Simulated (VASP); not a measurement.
# BW (Fm-3m) in VASP: single point with r2SCAN

Aim: the single point of BW with r2SCAN.

All numbers are computed with VASP 6.6.1; they aren't measurements. Logs are shortened: lines on timing, memory, paths and dates and some standing lists are left out, and cuts for length are marked.

**1. The cell of the first run**

The structure is cubic, space group Fm-3m (No. 225). Conventional cell: a = 4.452 Å, b = 4.452 Å, c = 4.452 Å, α = 90.00°, β = 90.00°, γ = 90.00°. B (site symmetry m-3m) has 6 W at 2.23 Å within 2.9 Å. Within 2.9 Å of W (site symmetry m-3m) lie 6 B at 2.23 Å.

**2. Single point, r2SCAN**

POSCAR reads:

```
BW
1.0
    0.0000000000      2.2258257735      2.2258257735
    2.2258257735      0.0000000000      2.2258257735
    2.2258257735      2.2258257735      0.0000000000
B W
1 1
Direct
    0.0000000000      0.0000000000      0.0000000000
    0.5000000000      0.5000000000      0.5000000000
```

INCAR.step1 reads:

```
SYSTEM = BW
ALGO = Normal
EDIFF = 1E-4
ENCUT = 520
GGA = PE
ISMEAR = 0
LASPH = .TRUE.
LCHARG = .FALSE.
LREAL = .FALSE.
LWAVE = .TRUE.
NBANDS = 16
NELM = 100
PREC = Accurate
SIGMA = 0.1
```

INCAR.step2 reads:

```
SYSTEM = BW
ALGO = Normal
EDIFF = 1E-6
ENCUT = 520
ISIF = 2
ISMEAR = 0
ISTART = 1
LASPH = .TRUE.
LCHARG = .FALSE.
LMIXTAU = .TRUE.
LREAL = .FALSE.
LWAVE = .FALSE.
METAGGA = R2SCAN
NBANDS = 16
NELM = 100
PREC = Accurate
SIGMA = 0.1
```

KPOINTS reads:

```
k-points
0
G
  22 22 22
  0 0 0
```

Potentials or basis: VASP PAW PBE potentials, release 64 (B, W_sv).

Launch:

```bash
cat potpaw_PBE.64/B/POTCAR potpaw_PBE.64/W_sv/POTCAR > POTCAR
cp INCAR.step1 INCAR
mpirun -np 1 vasp_std > vasp.out
cp INCAR.step2 INCAR
mpirun -np 1 vasp_std > vasp.out
```

OUTCAR:

```text
SYSTEM = BW
   EDIFF = 1E-6
   ENCUT = 520
   ISIF = 2
   ISMEAR = 0
   ISTART = 1
   LASPH = .TRUE.
   LREAL = .FALSE.
   METAGGA = R2SCAN
   NELM = 100
   PREC = Accurate

 ion  position               nearest neighbor table
   1  0.000  0.000  0.000-   2 2.23   2 2.23   2 2.23   2 2.23   2 2.23   2 2.23
   2  0.500  0.500  0.500-   1 2.23   1 2.23   1 2.23   1 2.23   1 2.23   1 2.23

  LATTYP: Found a face centered cubic cell.
 ALAT       =     4.4516515470

  Lattice vectors:

 A1 = (   0.0000000000,   2.2258257735,   2.2258257735)
 A2 = (   2.2258257735,   0.0000000000,   2.2258257735)
 A3 = (   2.2258257735,   2.2258257735,   0.0000000000)

Analysis of symmetry for initial positions (statically):
=====================================================================
 Subroutine PRICEL returns:
 Original cell was already a primitive cell.

 Routine SETGRP: Setting up the symmetry group for a
 face centered cubic supercell.

 Subroutine GETGRP returns: Found 48 space group operations
 (whereof 48 operations were pure point group operations)
 out of a pool of 48 trial point group operations.

The static configuration has the point symmetry O_h .

Analysis of symmetry for dynamics (positions and initial velocities):
=====================================================================
 Subroutine PRICEL returns:
 Original cell was already a primitive cell.

 Routine SETGRP: Setting up the symmetry group for a
 face centered cubic supercell.

 Subroutine GETGRP returns: Found 48 space group operations
 (whereof 48 operations were pure point group operations)
 out of a pool of 48 trial point group operations.

The dynamic configuration has the point symmetry O_h .

 Subroutine INISYM returns: Found 48 space group operations
 (whereof 48 operations are pure point group operations),
 and found     1 'primitive' translations

----------------------------------------------------------------------------------------

                                     Primitive cell

  volume of cell :      22.0548

  direct lattice vectors                    reciprocal lattice vectors
     0.000000000  2.225825773  2.225825773    -0.224635731  0.224635731  0.224635731
     2.225825773  0.000000000  2.225825773     0.224635731 -0.224635731  0.224635731
     2.225825773  2.225825773  0.000000000     0.224635731  0.224635731 -0.224635731

  length of vectors
     3.147792996  3.147792996  3.147792996     0.389080500  0.389080500  0.389080500

  position of ions in fractional coordinates (direct lattice)
     0.000000000  0.000000000  0.000000000
     0.500000000  0.500000000  0.500000000

  ion indices of the primitive-cell ions
   primitive index   ion index
                 1           1
                 2           2

----------------------------------------------------------------------------------------

 KPOINTS: k-points

Automatic generation of k-mesh.
 Grid dimensions read from file:
 generate k-points for:   22   22   22

 Generating k-lattice:

  Cartesian coordinates                     Fractional coordinates (reciprocal lattice)
    -0.010210715  0.010210715  0.010210715     0.045454545  0.000000000  0.000000000
     0.010210715 -0.010210715  0.010210715     0.000000000  0.045454545  0.000000000
     0.010210715  0.010210715 -0.010210715     0.000000000  0.000000000  0.045454545

  Length of vectors
     0.017685477  0.017685477  0.017685477

  Shift w.r.t. Gamma in fractional coordinates (k-lattice)
     0.000000000  0.000000000  0.000000000

 Subroutine IBZKPT returns following result:
 ===========================================

 Found    328 irreducible k-points:

 Following reciprocal coordinates:
            Coordinates               Weight
  0.000000  0.000000  0.000000      1.000000
  0.045455  0.000000  0.000000      8.000000
  0.090909  0.000000  0.000000      8.000000
  0.136364  0.000000  0.000000      8.000000
  0.181818  0.000000  0.000000      8.000000
  0.227273  0.000000  0.000000      8.000000
[... 16 lines left out ...]
  0.500000  0.045455  0.000000     24.000000
 -0.454545  0.045455  0.000000     24.000000
 [... further k-points ...]
   k-points           NKPTS =    328   k-points in BZ     NKDIM =    328   number of bands    NBANDS=     16
   number of dos      NEDOS =    301   number of ions     NIONS =      2
   total plane-waves  NPLWV =  13824
   dimension x,y,z NGX =    24 NGY =   24 NGZ =   24
   dimension x,y,z NGXF=    48 NGYF=   48 NGZF=   48
   ions per type =               1   1
   NGX,Y,Z   is equivalent  to a cutoff of  12.68, 12.68, 12.68 a.u.
   NGXF,Y,Z  is equivalent  to a cutoff of  25.35, 25.35, 25.35 a.u.
 SYSTEM =  BW
   PREC   = accura    normal or accurate (medium, high low for compatibility)
   ISTART =      1    job   : 0-new  1-cont  2-samecut
   ICHARG =      0    charge: 1-file 2-atom 10-const
   ISPIN  =      1    spin polarized calculation?
   LNONCOLLINEAR =      F non collinear calculations
   LSORBIT =      F    spin-orbit coupling
   LASPH  =      T    aspherical Exc in radial PAW
   ENCUT  =  520.0 eV  38.22 Ry    6.18 a.u.   5.85  5.85  5.85*2*pi/ulx,y,z
   NELM   =    100;   NELMIN=  2; NELMDL=  0     # of ELM steps
   EDIFF  = 0.1E-05   stopping-criterion for ELM
   LREAL  =      F    real-space projection
   EDIFFG = 0.1E-04   stopping-criterion for IOM
   NSW    =      0    number of steps for IOM
   IBRION =     -1    ionic relax: 0-MD 1-quasi-New 2-CG
   NFREE  =      0    steps in history (QN), initial steepest desc. (CG)
   ISIF   =      2    stress and relaxation
   ISYM   =      2    0-nonsym 1-usesym 2-fastsym
   POTIM  = 0.5000    time-step for ionic-motion
   TEBEG  =    0.0;   TEEND  =   0.0 temperature during run
   PSTRESS=    0.0 pullay stress
   NELECT =      17.0000    total number of electrons
   NUPDOWN=      -1.0000    fix difference up-down
   EMIN   =  10.00;   EMAX   =-10.00  energy-range for DOS
   EFERMI =   0.00;   METHOD = LEGACY
   ISMEAR =     0;   SIGMA  =   0.10  broadening in eV -4-tet -1-fermi 0-gaus
   EFERMI_NEDOS =   21; number of points for ismear=-14 and -15
   IALGO  =     38    algorithm
   IMIX   =      4    mixing-type and parameters
     AMIX     =   0.40;   BMIX     =  1.00
     AMIX_MAG =   1.60;   BMIX_MAG =  1.00
  volume/ion in A,a.u.               =      11.03        74.42
  Fermi-wavevector in a.u.,A,eV,Ry     =   1.501032  2.836539 30.655250  2.253097
  Thomas-Fermi vector in A             =   2.612455
   LORBIT       =      0    0 simple, 1 ext, 2 COOP (PROOUT), +10 PAW based schemes
   METAGGA = R2SCAN    functional components
   LHFCALC =     F    Hartree Fock is set to
   AEXX    =    0.0000 exact exchange contribution
   IVDW    =     0    specifies the selected vdW correction
   LEPSILON=     F    determine dielectric tensor
   LRPA    =     F    only Hartree local field effects (RPA)
 non-spin polarized calculation
 Gauss-broadening in eV      SIGMA  =   0.10
  energy-cutoff  :      520.00
  volume of cell :       22.05
 maximum number of plane-waves:       609
   NGX = 11   NGY = 11   NGZ = 11

 number of electron      17.0000002 magnetization

 Free energy of the ion-electron system (eV)
  ---------------------------------------------------
  ext. energy  EPLUGINS =         0.00000000
  ---------------------------------------------------
  free energy    TOTEN  =       -58.94667824 eV

  energy without entropy =      -58.94156249  energy(sigma->0) =      -58.94412036

 E-fermi :  10.9138     XC(G=0): -14.4917

 val. band max:       10.9060224670   @ k =   0.3636   0.0909   0.0000
 cond. band min:      10.9249869834   @ k =  -0.4091   0.4545   0.0455
 fundamental gap:      0.0189645163
 Fermi energy:        10.9138311865

 k-point     1 :       0.0000    0.0000    0.0000
  band No.  band energies     occupation
      1     -65.8181      2.00000
      2     -29.1900      2.00000
      3     -29.1900      2.00000
      4     -29.1900      2.00000
      5      -2.6011      2.00000
      6       8.7944      2.00000
[... 8 lines left out ...]
     15      24.3583      0.00000
     16      34.4817      0.00000

 k-point     2 :       0.0455    0.0000    0.0000
  band No.  band energies     occupation
      1     -65.8174      2.00000
      2     -29.2011      2.00000
      3     -29.1913      2.00000
      4     -29.1913      2.00000
      5      -2.5378      2.00000
      6       8.6747      2.00000
[... 8 lines left out ...]
     15      24.4322      0.00000
     16      33.7854      0.00000

 k-point     3 :       0.0909    0.0000    0.0000
  band No.  band energies     occupation
      1     -65.8153      2.00000
      2     -29.2333      2.00000
      3     -29.1950      2.00000
      4     -29.1950      2.00000
      5      -2.3503      2.00000
      6       8.3437      2.00000
[... 8 lines left out ...]
     15      24.6317      0.00000
     16      32.4157      0.00000

 k-point     4 :       0.1364    0.0000    0.0000
  band No.  band energies     occupation
      1     -65.8121      2.00000
      2     -29.2838      2.00000
      3     -29.2007      2.00000
      4     -29.2007      2.00000
      5      -2.0454      2.00000
      6       7.8656      2.00000
[... 8 lines left out ...]
     15      24.8887      0.00000
     16      31.0398      0.00000
[... 324 lines left out ...]
 k-point    22 :       0.4545    0.0455    0.0000
  band No.  band energies     occupation
      1     -65.7850      2.00000
      2     -29.6941      2.00000
      3     -29.2545      2.00000
      4     -29.2541      2.00000
      5       1.7602      2.00000
      6       3.9493      2.00000
[... 8 lines left out ...]
     15      23.8331      0.00000
     16      24.3072      0.00000

 k-point    23 :       0.5000    0.0455    0.0000
  band No.  band energies     occupation
      1     -65.7839      2.00000
      2     -29.7107      2.00000
      3     -29.2584      2.00000
      4     -29.2544      2.00000
      5       2.1633      2.00000
      6       3.5821      2.00000
[... 8 lines left out ...]
     15      23.7408      0.00000
     16      23.9648      0.00000

 k-point    24 :      -0.4545    0.0455    0.0000
  band No.  band energies     occupation
      1     -65.7841      2.00000
      2     -29.7073      2.00000
      3     -29.2602      2.00000
      4     -29.2517      2.00000
      5       2.0697      2.00000
      6       3.6699      2.00000
[... 8 lines left out ...]
     15      23.7608      0.00000
     16      24.0079      0.00000

 [... further k-points ...]

------------------------ aborting loop because EDIFF is reached ----------------------------------------

  FORCE on cell =-STRESS in cart. coord.  units (eV):
  Direction    XX          YY          ZZ          XY          YZ          ZX
  --------------------------------------------------------------------------------------
  -------------------------------------------------------------------------------------
  Total        0.1259348      0.1259348      0.1259348      0.0000000      0.0000000     -0.0000000
  in kB        9.1485635      9.1485635      9.1485635      0.0000000      0.0000000     -0.0000000
  external PRESSURE =       9.1485635 kB  Pullay stress =       0.0000000 kB

 VOLUME and BASIS-vectors are now :
 -----------------------------------------------------------------------------
  energy-cutoff  :      520.00
  volume of cell :       22.05
      direct lattice vectors                 reciprocal lattice vectors
     0.000000000  2.225825773  2.225825773    -0.224635731  0.224635731  0.224635731
     2.225825773  0.000000000  2.225825773     0.224635731 -0.224635731  0.224635731
     2.225825773  2.225825773  0.000000000     0.224635731  0.224635731 -0.224635731

 POSITION                                       TOTAL-FORCE (eV/Angst)
 -----------------------------------------------------------------------------------
      0.00000      0.00000      0.00000        -0.000000     -0.000000      0.000000
      2.22583      2.22583      2.22583         0.000000      0.000000      0.000000
 -----------------------------------------------------------------------------------
    total drift:                               -0.000000     -0.000000      0.000000

  FREE ENERGIE OF THE ION-ELECTRON SYSTEM (eV)
  ---------------------------------------------------
  free  energy   TOTEN  =       -58.9466782409 eV

  energy  without entropy=      -58.9415624850  energy(sigma->0) =      -58.94412036
```

It took 4.3 min on 1 thread of AMD EPYC 7R13 (Zen 3), shared host; peak memory 0.21 GiB.

What came out:

```
Free energy            : -58.9467 eV
Pressure               : 0.9 GPa
Band gap on the k mesh : zero (an odd number of electrons rules out a gap without spin polarisation)
```

Caveat: the PAW data sets were made with another functional, which shifts forces and pressure a little; spin-orbit coupling is left out, which moves the levels of the heavy elements.
